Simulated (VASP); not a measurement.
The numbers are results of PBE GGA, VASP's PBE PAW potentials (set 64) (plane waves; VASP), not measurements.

VASP ran on this input.

**KPOINTS**
```
Automatic mesh
0
Gamma
14 14 14
0 0 0
```

INCAR:
```
ALGO = Normal
EDIFF = 1E-6
EDIFFG = -0.02
ENCUT = 620
GGA = PE
IBRION = 2
ISIF = 3
ISMEAR = 1
LASPH = .TRUE.
LCHARG = .FALSE.
LMAXMIX = 6
LREAL = .FALSE.
LWAVE = .FALSE.
NELM = 100
NSW = 40
PREC = Accurate
PSTRESS = 100
SIGMA = 0.1
SYSTEM = TaC
```

POSCAR:
```
TaC
1.0
  0.0000000000   2.2176879164   2.2176879164
  2.2176879164   0.0000000000   2.2176879164
  2.2176879164   2.2176879164   0.0000000000
Ta C
1 1
Cartesian
  0.0000000000   0.0000000000   0.0000000000
  2.2176879164   2.2176879164   2.2176879164
```

POTCAR, in this order: Ta_pv C (PBE.64 set). Program: vasp_std.

The run wrote:

OSZICAR:
```
       N       E                     dE             d eps       ncg     rms          rms(c)
DAV:   1     0.881991000708E+02    0.88199E+02   -0.91955E+03  2288   0.154E+03
DAV:   2    -0.219769540189E+02   -0.11018E+03   -0.10599E+03  2608   0.346E+02
DAV:   3    -0.255950381146E+02   -0.36181E+01   -0.35443E+01  2954   0.548E+01
DAV:   4    -0.256534198663E+02   -0.58382E-01   -0.57422E-01  2647   0.616E+00
DAV:   5    -0.256546908104E+02   -0.12709E-02   -0.12698E-02  3040   0.655E-01    0.258E+01
DAV:   6    -0.222564704902E+02    0.33982E+01   -0.15961E+01  2492   0.321E+01    0.100E+01
DAV:   7    -0.222045633822E+02    0.51907E-01   -0.32372E-01  2533   0.522E+00    0.607E+00
DAV:   8    -0.221806693622E+02    0.23894E-01   -0.64454E-02  2486   0.245E+00    0.401E-01
DAV:   9    -0.221794757408E+02    0.11936E-02   -0.10942E-02  2625   0.690E-01    0.199E-01
DAV:  10    -0.221792193270E+02    0.25641E-03   -0.17937E-03  2545   0.396E-01    0.311E-02
DAV:  11    -0.221792066979E+02    0.12629E-04   -0.59423E-05  2655   0.868E-02    0.182E-02
DAV:  12    -0.221792041093E+02    0.25886E-05   -0.89066E-06  2686   0.313E-02    0.883E-03
DAV:  13    -0.221792037816E+02    0.32771E-06   -0.31101E-07  1222   0.725E-03
   1 F= -.20817694E+02 E0= -.20817530E+02  d E =-.208177E+02
```

**OUTCAR**
```
------------------------ aborting loop because EDIFF is reached ----------------------------------------
  FORCE on cell =-STRESS in cart. coord.  units (eV):
  Direction    XX          YY          ZZ          XY          YZ          ZX
  --------------------------------------------------------------------------------------
  Total        1.3543648      1.3543648      1.3543648      0.0000000      0.0000000     -0.0000000
  in kB       99.4752340     99.4752340     99.4752340      0.0000000      0.0000000     -0.0000000
  external PRESSURE =      -0.5247660 kB  Pullay stress =     100.0000000 kB
  volume of cell :       21.81
      direct lattice vectors                 reciprocal lattice vectors
     0.000000000  2.217687916  2.217687916    -0.225460037  0.225460037  0.225460037
     2.217687916  0.000000000  2.217687916     0.225460037 -0.225460037  0.225460037
     2.217687916  2.217687916  0.000000000     0.225460037  0.225460037 -0.225460037
  FREE ENERGIE OF THE ION-ELECTRON SYSTEM (eV)
  ---------------------------------------------------
  free  energy   TOTEN  =       -22.1792037816 eV

  energy  without entropy=      -22.1787116547  energy(sigma->0) =      -22.17903974
  enthalpy is  TOTEN    =       -20.8176941949 eV   P V=        1.3615095867

 reached required accuracy - stopping structural energy minimisation
```
(Selected blocks of OUTCAR.)

**OUTCAR**
```
 val. band max:        8.6108963334   @ k =  -0.2143   0.1429   0.0000

 cond. band min:       8.6593566498   @ k =   0.1429   0.0714   0.0000


 Fermi energy:         8.6317365402

 k-point     1 :       0.0000    0.0000    0.0000
  band No.  band energies     occupation
      1     -26.4865      2.00000
      2     -26.4865      2.00000
      3     -26.4865      2.00000
      4      -6.3865      2.00000
      5       7.1785      2.00000
      6       7.1785      2.00000
      7       7.1785      2.00000
      8       8.0338      2.00000
      9       8.0338      2.00000
     10       8.0338      2.00000
     11       9.2069     -0.00000

 k-point     2 :       0.0714    0.0000    0.0000
  band No.  band energies     occupation
      1     -26.5262      2.00000
      2     -26.4905      2.00000
      3     -26.4905      2.00000
      4      -6.2394      2.00000
      5       6.4295      2.00000
      6       6.8082      2.00000
      7       6.8082      2.00000
      8       7.6677      2.00000
      9       7.6677      2.00000
     10       8.4779      2.05184
     11      10.2351     -0.00000

 k-point     3 :       0.1429    0.0000    0.0000
  band No.  band energies     occupation
      1     -26.6358      2.00000
      2     -26.5015      2.00000
      3     -26.5015      2.00000
      4      -5.8133      2.00000
      5       5.2016      2.00000
      6       5.7649      2.00000
      7       5.7649      2.00000
      8       7.9685      2.00000
      9       7.9685      2.00000
     10       8.9427     -0.00010
     11      11.8338      0.00000

 k-point     4 :       0.2143    0.0000    0.0000
  band No.  band energies     occupation
      1     -26.7904      2.00000
      2     -26.5173      2.00000
      3     -26.5173      2.00000
      4      -5.1507      2.00000
      5       3.8918      2.00000
      6       4.7908      2.00000
      7       4.7908      2.00000
      8       8.5882      1.66551
      9       8.5882      1.66551
...
```

Unless said otherwise, spin-orbit coupling is left out, though it shifts the bands of the heavy elements here.

The compound is TaC in the rock salt structure. It was relaxed first under an external pressure of 10 GPa. The electron count is odd and the run is not spin-polarised, which forces a metal.
